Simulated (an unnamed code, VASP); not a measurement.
# ZrO2: VASP beside the unnamed code

Wanted: the spread between two codes on one cell, functional and k mesh. The cell is taken from a series of runs on this material, whose earlier steps may have relaxed, scaled, displaced or heated it; both programs get it as it stands.

Method: plane waves, with VASP 6.6.1 beside it; PBEsol, in the unnamed code.

## Step 1: The structure

The cell holds 42 atoms: 14 Zr and 28 O. Its edges and angles: a = 8.198 Å, b = 8.198 Å, c = 8.198 Å, α = 90.0°, β = 90.0°, γ = 90.0°. Kind glass; density_g_cm3 5.2; melt_temperature_k 3500; route random start, relaxed, short melt, two cooling runs, relaxed.

Structure file:

```cif
data_structure
_symmetry_space_group_name_H-M 'P 1'
_symmetry_Int_Tables_number 1
_cell_length_a 8.1977
_cell_length_b 8.1977
_cell_length_c 8.1977
_cell_angle_alpha 90.000
_cell_angle_beta 90.000
_cell_angle_gamma 90.000
_cell_volume 550.90
loop_
_atom_site_label
_atom_site_type_symbol
_atom_site_fract_x
_atom_site_fract_y
_atom_site_fract_z
_atom_site_occupancy
Zr1 Zr 0.31130 0.30583 0.50352 1
Zr2 Zr 0.37305 0.80007 0.56451 1
Zr3 Zr 0.00415 0.40274 0.98275 1
Zr4 Zr 0.62839 0.85295 0.87790 1
Zr5 Zr 0.84738 0.75915 0.55040 1
Zr6 Zr 0.59615 0.96570 0.29961 1
Zr7 Zr 0.45474 0.49605 0.79663 1
Zr8 Zr 0.70907 0.42698 0.37182 1
Zr9 Zr 0.35368 0.14672 0.93735 1
Zr10 Zr 0.74184 0.15892 0.66252 1
Zr11 Zr 0.10306 0.78769 0.84956 1
Zr12 Zr 0.35142 0.57186 0.15891 1
Zr13 Zr 0.90653 0.71787 0.17256 1
Zr14 Zr 0.16457 0.03594 0.27155 1
O15 O 0.11948 0.79658 0.60654 1
O16 O 0.44901 0.36136 0.00667 1
O17 O 0.11259 0.56935 0.19868 1
O18 O 0.73264 0.90341 0.09831 1
O19 O 0.21568 0.56576 0.90694 1
O20 O 0.57875 0.34141 0.62320 1
O21 O 0.14036 0.20793 0.06544 1
O22 O 0.09403 0.88591 0.07147 1
O23 O 0.40846 0.03852 0.15290 1
O24 O 0.35027 0.89654 0.81237 1
O25 O 0.72292 0.17737 0.38785 1
O26 O 0.85766 0.91434 0.75720 1
O27 O 0.32604 0.55553 0.58827 1
O28 O 0.86825 0.51984 0.52986 1
O29 O 0.62881 0.93029 0.54778 1
O30 O 0.28041 0.28031 0.74333 1
O31 O 0.70776 0.70373 0.33784 1
O32 O 0.51128 0.66673 0.99433 1
O33 O 0.96576 0.88672 0.35751 1
O34 O 0.89333 0.28263 0.80665 1
O35 O 0.11148 0.23968 0.39032 1
O36 O 0.39031 0.77076 0.31716 1
O37 O 0.35153 0.05121 0.45683 1
O38 O 0.59122 0.09718 0.84540 1
O39 O 0.45667 0.41920 0.32446 1
O40 O 0.90866 0.64666 0.92499 1
O41 O 0.82971 0.44970 0.15901 1
O42 O 0.60093 0.67848 0.69383 1
```

## Step 2: VASP: single point, PBEsol

With cell and atoms fixed, the geometry can't cause a difference; cores, projectors, grids and the points listed under the comparison can.

Lines of VASP's logs that name or quote its potential files are left out.

File INCAR:

```
SYSTEM = ZrO2
PREC = Accurate
ENCUT = 520
EDIFF = 1E-06
NELM = 120
ISMEAR = -1
SIGMA = 0.03
LREAL = Auto
ALGO = Normal
GGA = PS
NBANDS = 197
LASPH = .TRUE.
LORBIT = 11
LWAVE = .FALSE.
LCHARG = .FALSE.
ISIF = 2
GGA_COMPAT = .FALSE.
EFERMI = MIDGAP
```

File POSCAR:

```
ZrO2
1.0
    8.1976756588      0.0000000000      0.0000000000
    0.0000000000      8.1976756588      0.0000000000
    0.0000000000      0.0000000000      8.1976756588
Zr O
14 28
Direct
    0.3113031813      0.3058336097      0.5035188731
    0.3730545093      0.8000729879      0.5645092744
    0.0041482510      0.4027429337      0.9827529652
    0.6283896000      0.8529537294      0.8778956110
    0.8473780011      0.7591496313      0.5503992920
    0.5961454815      0.9657002568      0.2996136314
    0.4547384561      0.4960483048      0.7966291301
    0.7090738685      0.4269826251      0.3718208703
    0.3536845932      0.1467194922      0.9373466480
    0.7418413914      0.1589236521      0.6625216067
    0.1030602914      0.7876879047      0.8495559993
    0.3514219792      0.5718575383      0.1589105556
    0.9065323930      0.7178698971      0.1725635601
    0.1645696444      0.0359439173      0.2715467165
    0.1194787345      0.7965761098      0.6065400039
    0.4490057235      0.3613631491      0.0066663339
    0.1125916965      0.5693465959      0.1986752823
    0.7326370636      0.9034115809      0.0983088011
    0.2156757505      0.5657571147      0.9069414430
    0.5787484440      0.3414075090      0.6232013701
    0.1403624692      0.2079255488      0.0654446335
    0.0940269976      0.8859120764      0.0714658311
    0.4084622312      0.0385186604      0.1529042247
    0.3502700984      0.8965448585      0.8123746118
    0.7229213000      0.1773675214      0.3878457319
    0.8576604808      0.9143406807      0.7572026540
    0.3260391871      0.5555324371      0.5882650204
    0.8682491201      0.5198444474      0.5298600427
    0.6288092512      0.9302875188      0.5477820716
    0.2804090268      0.2803142399      0.7433335123
    0.7077578971      0.7037319154      0.3378377684
    0.5112834674      0.6667255625      0.9943298431
    0.9657649650      0.8867167444      0.3575126699
    0.8933335318      0.2826252285      0.8066455377
    0.1114782468      0.2396778296      0.3903237840
    0.3903085656      0.7707583421      0.3171572003
    0.3515270929      0.0512071914      0.4568334789
    0.5912184171      0.0971820973      0.8453986056
    0.4566683237      0.4192034391      0.3244586906
    0.9086608707      0.6466630707      0.9249862135
    0.8297109835      0.4496950213      0.1590069038
    0.6009327213      0.6784848431      0.6938348062
```

File KPOINTS:

```
Automatic mesh
0
Gamma
2 2 2
0 0 0
```

Potentials, in the order of the species: Zr_sv and O (PBE family, release 64).

Started as:

```bash
export OMP_NUM_THREADS=3
mpirun -np 1 vasp_std
```

Numbers of over 12 decimals in the logs are rounded to 6 here.

Log:

```text
[banner, memory and clock lines left out]
running    1 mpi-ranks, on    1 nodes
[...]
Offloading initialized ...    1 GPUs detected
[...]
|                                                                             |
|               ----> ADVICE to this user running VASP <----                  |
|                                                                             |
|     You enforced a specific xc type in the INCAR file but a different       |
|     [... a line on the potential file left out ...]
|     I HOPE YOU KNOW WHAT YOU ARE DOING!                                     |
|                                                                             |

 LDA part: xc-table for (Slater+PW92), standard interpolation
 POSCAR, INCAR and KPOINTS ok, starting setup
[...]
entering main loop
       N       E                     dE             d eps       ncg     rms          rms(c)
DAV:   1     0.357348225553E+04    0.35735E+04   -0.18640E+05  3152   0.172E+03
DAV:   2    -0.118500370606E+03   -0.36920E+04   -0.35659E+04  3736   0.492E+02
DAV:   3    -0.457626884991E+03   -0.33913E+03   -0.33738E+03  3904   0.143E+02
DAV:   4    -0.486042207221E+03   -0.28415E+02   -0.28388E+02  5720   0.327E+01
[...]
DAV:  16    -0.410255690886E+03   -0.97033E-05   -0.27322E-05  3720   0.141E-02    0.790E-03
DAV:  17    -0.410255692145E+03   -0.12588E-05   -0.45981E-06  3128   0.544E-03    0.374E-03
DAV:  18    -0.410255692881E+03   -0.73608E-06   -0.26540E-06  2672   0.421E-03
   1 F= -.41025569E+03 E0= -.41025569E+03  d E =0.000000E+00
```

From OUTCAR (step 2):

```text
  Total      -22.4012987     -8.3917523     12.6237234     -5.1328006    -13.3033546      0.5545065
  in kB      -65.1495749    -24.4056873     36.7135058    -14.9276960    -38.6900736      1.6126683
  external PRESSURE =     -17.6139188 kB  Pullay stress =       0.0000000 kB

 POSITION                                       TOTAL-FORCE (eV/Angst)
 -----------------------------------------------------------------------------------
      2.55196      2.50712      4.12768         0.055093      0.027870     -0.003070
      3.05818      6.55874      4.62766         0.011291      0.026313     -0.000918
      0.03401      3.30156      8.05629         0.022500      0.016469      0.008386
      5.15133      6.99224      7.19670         0.011661     -0.001680     -0.005091
      6.94653      6.22326      4.51199         0.012688      0.039249      0.030027
      4.88701      7.91650      2.45614         0.005459      0.004250     -0.001700
      3.72780      4.06644      6.53051         0.019767     -0.001947     -0.003783
      5.81276      3.50027      3.04807        -0.035383     -0.009158     -0.014237
      2.89939      1.20276      7.68406        -0.010776     -0.045866     -0.013630
      6.08138      1.30280      5.43114         0.050756     -0.029858     -0.045653
      0.84485      6.45721      6.96438        -0.003467      0.020282     -0.006480
      2.88084      4.68790      1.30270         0.023083      0.000560      0.000922
      7.43146      5.88486      1.41462        -0.002637      0.007237     -0.009438
      1.34909      0.29466      2.22605        -0.020064     -0.066977     -0.033024
[...]
-----------------------------------------------------------------------------------
    total drift:                               -0.024685      0.011717      0.001650

  FREE ENERGIE OF THE ION-ELECTRON SYSTEM (eV)
  ---------------------------------------------------
  free  energy   TOTEN  =      -410.2556928809 eV

  energy  without entropy=     -410.2556928809  energy(sigma->0) =     -410.25569288

[... 3 further parts left out ...]
[key lines of the parts left out:]
E-fermi :   6.1270
```

The run ends at a pressure of -1.76 GPa, with forces up to 0.10 eV/Å.

## Step 3: unnamed code: single point, PBEsol

The unnamed code runs on its default PAW (the set named soft_2) files.

The same cell, functional, mesh and smearing now go to the unnamed code, which takes its cutoff from its data sets.

File input.yaml:

```yaml
crystal:
  lattice:
    - [8.1976756588, 0.0, 0.0]
    - [0.0, 8.1976756588, 0.0]
    - [0.0, 0.0, 8.1976756588]
  atoms:
    - { symbol: Zr_h, position: [0.3113031813, 0.3058336097, 0.5035188731] }
    - { symbol: Zr_h, position: [0.3730545093, 0.8000729879, 0.5645092744] }
    - { symbol: Zr_h, position: [1.004148251, 0.4027429337, 0.9827529652] }
    - { symbol: Zr, position: [0.6283896, 0.8529537294, 0.877895611] }
    - { symbol: Zr, position: [0.8473780011, 0.7591496313, 0.550399292] }
    - { symbol: Zr, position: [0.5961454815, 0.9657002568, 0.2996136314] }
    - { symbol: Zr, position: [0.4547384561, 0.4960483048, 0.7966291301] }
    - { symbol: Zr, position: [0.7090738685, 0.4269826251, 0.3718208703] }
    - { symbol: Zr, position: [0.3536845932, 0.1467194922, 0.937346648] }
    - { symbol: Zr, position: [0.7418413914, 0.1589236521, 0.6625216067] }
    - { symbol: Zr, position: [0.1030602914, 0.7876879047, -0.1504440007] }
    - { symbol: Zr, position: [0.3514219792, 0.5718575383, 0.1589105556] }
    - { symbol: Zr, position: [0.906532393, 0.7178698971, 0.1725635601] }
    - { symbol: Zr, position: [0.1645696444, 0.0359439173, 0.2715467165] }
    - { symbol: O_h, position: [0.1194787345, 0.7965761098, 0.6065400039] }
    - { symbol: O_h, position: [0.4490057235, 0.3613631491, 1.0066663339] }
    - { symbol: O_h, position: [0.1125916965, 0.5693465959, 0.1986752823] }
    - { symbol: O, position: [0.7326370636, -0.0965884191, 0.0983088011] }
    - { symbol: O, position: [0.2156757505, 0.5657571147, 0.906941443] }
    - { symbol: O, position: [0.578748444, 0.341407509, 0.6232013701] }
    - { symbol: O, position: [0.1403624692, 0.2079255488, 1.0654446335] }
    - { symbol: O, position: [1.0940269976, -0.1140879236, 0.0714658311] }
    - { symbol: O, position: [0.4084622312, 0.0385186604, 0.1529042247] }
    - { symbol: O, position: [0.3502700984, 0.8965448585, 0.8123746118] }
    - { symbol: O, position: [0.7229213, 0.1773675214, 0.3878457319] }
    - { symbol: O, position: [0.8576604808, 0.9143406807, 0.757202654] }
    - { symbol: O, position: [0.3260391871, 0.5555324371, 0.5882650204] }
    - { symbol: O, position: [0.8682491201, 0.5198444474, 0.5298600427] }
    - { symbol: O, position: [0.6288092512, 0.9302875188, 0.5477820716] }
    - { symbol: O, position: [0.2804090268, 0.2803142399, 0.7433335123] }
    - { symbol: O, position: [0.7077578971, 0.7037319154, 0.3378377684] }
    - { symbol: O, position: [0.5112834674, 0.6667255625, 0.9943298431] }
    - { symbol: O, position: [-0.034235035, 0.8867167444, 0.3575126699] }
    - { symbol: O, position: [-0.1066664682, 0.2826252285, 0.8066455377] }
    - { symbol: O, position: [1.1114782468, 0.2396778296, 0.390323784] }
    - { symbol: O, position: [0.3903085656, 0.7707583421, 0.3171572003] }
    - { symbol: O, position: [0.3515270929, 0.0512071914, 0.4568334789] }
    - { symbol: O, position: [0.5912184171, 0.0971820973, 0.8453986056] }
    - { symbol: O, position: [0.4566683237, 0.4192034391, 0.3244586906] }
    - { symbol: O, position: [0.9086608707, 0.6466630707, -0.0750137865] }
    - { symbol: O, position: [0.8297109835, 0.4496950213, 0.1590069038] }
    - { symbol: O, position: [0.6009327213, 0.6784848431, 0.6938348062] }
kpoints:
  mp_grid: { grid: [2, 2, 2] }
scf:
  occupations: { method: fermi_dirac, width: 0.03 }
  n_extra_bands: 29
hamiltonian:
  xc: pbesol
  pseudopotentials: { kind: paw }
output:
  forces: true
  core_levels:
    shells: { Zr_h: "3d", O_h: "1s" }
    counted_from: conduction_bottom
    add_spin: false
```

Started as:

```bash
dft run input.yaml --threads 8 --pin off --max-ram 40960MiB --backend cuda --events-out ev --progress --plain --runs-dir out
```

Log:

```text
scf.n_extra_bands = 29 over 168 filled bands (N_el = 336.0): the run solves 197 bands
Engine: dft, aarch64-unknown-linux-gnu
Pseudopotentials: kind: paw
Pseudopotential: Zr, paw, valence charge 12, recommended cutoff 420 eV (normal), Zr.paw
Pseudopotential: O, paw, valence charge 6, recommended cutoff 420 eV (normal), O.paw
Functional definition: PBEsol
  exchange = pbesol_x
  correlation = pbesol_c
[...]
Crystal: 42 atoms, lattice volume = 550.899 Å³
Basis set: ecut = 420 eV, 10827 PW (Γ), exchange–correlation on 120×120×120 points (8 copies of the dense FFT grid, shifted against one another)
Bands: 197, of which v1, the nominal top of the filled ones, is band 168 counted from 1 (167 counted from 0)
Symmetry: 1 space group operations
Space group: P1 (ITA 1), of the structure as read, at distance tolerance 8.2e-5 Å
k-points: 8
Non-local potential: Zr, projectors of the file, l = 0: 3, l = 1: 2, l = 2: 2, l = 3: 2
Non-local potential: O, projectors of the file, l = 0: 2, l = 1: 2, l = 2: 1
PAW form: soft (Blöchl's): semilocal exchange-correlation on the pseudo side does not see the compensation charge
PAW frozen core: Zr, regenerated for the run's functional, and the local potential with it (the file was generated under x = pbe(κ = 0.804, μ = 0.219515), c = pbe(β = 0.066725))
PAW frozen core: O, regenerated for the run's functional, and the local potential with it (the file was generated under x = pbe(κ = 0.804, μ = 0.219515), c = pbe(β = 0.066725))
PAW one-centre angular grid: Zr, 590 points (default); XC on 64 Gauss nodes
PAW one-centre angular grid: O, 110 points (default); XC on 64 Gauss nodes
Initial density: superposition of atomic densities (neutral atoms: chi_scale 0, normalization atom), corrected by the library's trained network
Initial wavefunctions: pseudopotential atomic-orbital guess
[...]
Functional: x = pbesol(κ = 0.804, μ = 0.123457), c = pbesol(β = 0.046)
SCF iter   1: F=—  HF=-73570.457113 eV  |F-HF|=—  |Δ(HF+E_count)|=         —  Δρ=1.65e-2  dr2=1.28e0  ethr=1.77e-3  ⟨swp⟩=5.0  Hψ=5818  notcnv=0  defer=34
preconditioner: auto → Resta (q_TF=auto, 2.512 Å⁻¹)  ε∞=4.1  [insulator: Δε(μ)=3.316 eV  Ē_g=15.799 eV  σ=0.030 eV  W_gap=1.00  n_scr=146 (ndim 8)  ℏωp=27.8 eV  f_vac=0.084  D(μ)=0.00/eV (n_scr^D=0)  ε∞_Penn≈4.1]
SCF iter   2: F=—  HF=-73570.188407 eV  |F-HF|=—  |Δ(HF+E_count)|=   2.69e-1  Δρ=5.30e-3  dr2=1.11e-1  ethr=3.81e-4  ⟨swp⟩=2.0  Hψ=2755  notcnv=0  defer=188
SCF iter   3: F=—  HF=-73570.167628 eV  |F-HF|=—  |Δ(HF+E_count)|=   2.08e-2  Δρ=1.79e-3  dr2=1.20e-2  ethr=3.29e-5  ⟨swp⟩=2.0  Hψ=2328  notcnv=0  defer=188
SCF iter   4: F=—  HF=-73570.169060 eV  |F-HF|=—  |Δ(HF+E_count)|=   1.43e-3  Δρ=8.32e-4  dr2=3.52e-3  ethr=3.56e-6  ⟨swp⟩=3.0  Hψ=2732  notcnv=0  defer=188
SCF iter   5: F=—  HF=-73570.168855 eV  |F-HF|=—  |Δ(HF+E_count)|=   2.05e-4  Δρ=1.97e-4  dr2=2.16e-4  ethr=1.05e-6  ⟨swp⟩=2.0  Hψ=2088  notcnv=0  defer=188
SCF iter   6: F=—  HF=-73570.167897 eV  |F-HF|=—  |Δ(HF+E_count)|=   9.58e-4  Δρ=8.01e-5  dr2=4.13e-5  ethr=6.43e-8  ⟨swp⟩=2.0  Hψ=2086  notcnv=0  defer=188
[...]
SCF iter   9: F=—  HF=-73570.168272 eV  |F-HF|=—  |Δ(HF+E_count)|=   2.02e-6  Δρ=7.72e-6  dr2=3.72e-7  ethr=4.64e-10  ⟨swp⟩=2.0  Hψ=2088  notcnv=0  defer=188
SCF iter  10: F=—  HF=-73570.168272 eV  |F-HF|=—  |Δ(HF+E_count)|=   1.85e-7  Δρ=4.35e-6  dr2=1.15e-7  ethr=2.98e-11  ⟨swp⟩=13.0  Hψ=6739  notcnv=0
SCF iter  11: F=-73570.168272 eV  HF=-73570.168272 eV  |F-HF|=1.15e-8  |Δ(HF+E_count)|=   5.38e-8  Δρ=1.50e-6  dr2=1.71e-8  ethr=2.98e-11  ⟨swp⟩=4.0  Hψ=4318  notcnv=0
SCF 1 converged in 11 iterations: F = -73570.168272 eV  dr2 = 1.71e-8
  greatest PAW one-centre occupation: 0.996 electrons in one spin orbital (limit 2), on the Zr atom at site 11 (counted from 0), in its partial waves of l = 0
[...]
NSCF: frozen V_eff on 8 k-points
the band table was solved once the SCF had ended and its energy, with any forces and stress, was formed, with the checks that follow a solve (6506 applications of the Hamiltonian). They found nothing against the state; the energy, forces and stress were not computed again (output.eigenvalues in the input reference)
[...]
SCF converged after 11 iterations
[...]
k-point 7: bands = ["-39.0972", "-39.0014", "-38.9641", "-38.9527", "-38.9482", "-38.8556", "-38.7934", "-38.7577", "-38.7399", "-38.7175", "-38.7126", "-38.6827", "-38.6621", "-38.6164", "-17.7176", "-17.6399", "-17.6364", "-17.5727", "-17.5290", "-17.4904", "-17.4502", "-17.4109", "-17.4002", "-17.3293", "-17.3234", "-17.2991", "-17.2721", "-17.2470", "-17.2283", "-17.2182", "-17.1888", "-17.1699", "-17.1602", "- [...]
--- Core levels from the conduction bottom, as differences alone (as output.core_levels.counted_from types it; a hole's nearest image at 8.2 Å) ---
  the holes have no spin, as output.core_levels.add_spin types it
  atom         alike  shell      binding/eV   shift/eV difference/eV images/eV   SCF
  Zr_h 0           1     3d               –     +0.000       180.527         –    24
  Zr_h 1           1     3d               –     +0.077       180.604         –    25
  Zr_h 2           1     3d               –     +0.194       180.721         –    25
  O_h 14           1     1s               –     +0.000       527.943         –    19
  O_h 15           1     1s               –     +0.071       528.015         –    19
  O_h 16           1     1s               –     +0.018       527.962         –    17
  the dataset of Zr_h with a 3d hole: scattering error 0.000 eV; free atom: scalar-relativistic, large and small components
  the two lines of Zr_h's 3d: 3d3/2 +1.430 eV and 3d5/2 -0.953 eV off its levels, 2 : 3 in strength
  the dataset of O_h with a 1s hole: scattering error 0.001 eV (0.001 eV in the local channel); free atom: scalar-relativistic, large and small components
```

The job ended after 9.2 s (1 × NVIDIA GB200 with 8 threads of Arm Neoverse V2, shared host; peak memory 1.6 GiB).

In the SCF lines HF is the Harris–Foulkes energy and dr2 the Hartree energy of the density residual, in eV; the loop may stop once dr2 is under the threshold and the program's other checks hold. Hψ counts applications of the Hamiltonian.

## Step 4: Differences

Known differences besides the potentials themselves: the cutoff is 420 eV in the unnamed code and 520 eV in VASP (PREC = Accurate, projectors in real space); the unnamed code makes its cores anew for this functional, VASP keeps those of its PBE data sets. Total energies have different zeros and are not compared.

Compared:

```csv
quantity,unnamed code,VASP,difference
gap on the k mesh (eV),3.475,3.469,+0.006
```

Forces on 7 of the 42 atoms, those with the largest forces and the largest differences (eV/Å; atoms numbered as in POSCAR):

```csv
atom,"unnamed code x, y, z","VASP x, y, z"
Zr1,"0.017, 0.001, 0.003","0.055, 0.028, -0.003"
Zr5,"0.000, -0.002, -0.001","0.013, 0.039, 0.030"
Zr10,"0.007, -0.003, 0.000","0.051, -0.030, -0.046"
Zr14,"-0.009, -0.016, -0.005","-0.020, -0.067, -0.033"
O16,"0.001, -0.005, 0.002","0.019, 0.006, 0.048"
O28,"-0.004, -0.006, -0.004","0.043, -0.052, 0.032"
O35,"-0.009, 0.001, 0.002","-0.093, 0.041, 0.000"
```

The forces differ by 22 meV/Å r.m.s., where the r.m.s. force is 0.005 eV/Å in the unnamed code and 0.024 eV/Å in VASP: the atoms lie near their places of rest in the unnamed code, so a percentage would say little (all taken over all components). A gap on the mesh is an upper bound, since the band edges may lie between its points.

## Step 5: Summary of results

| Quantity | Value |
| --- | --- |
| r.m.s. force difference (single point, PBEsol) | 22 meV/Å |

**Reading.** The r.m.s. force difference is 22 meV/Å (single point, PBEsol), beyond the 12 meV/Å picked in this series as the mark of a large difference. What causes the difference of the single point, PBEsol pair stays open here. How closely two codes agree says nothing of how well the functional describes the real material.

[Lines on the potential files, build, host, timing and source positions are cut from VASP's logs without a mark.]

[Logs are printed without paths, hosts, clocks, repeated set-up lines and the standing remarks that a program may print on its own settings, such as how far it seeks lower states.]

[Hosts, paths, dates, database ids (printed as entryN), source tags and the programs' standing remarks are cut or masked in the printed files.]

[VASP runs that did not converge can be left out without a line of their own.]
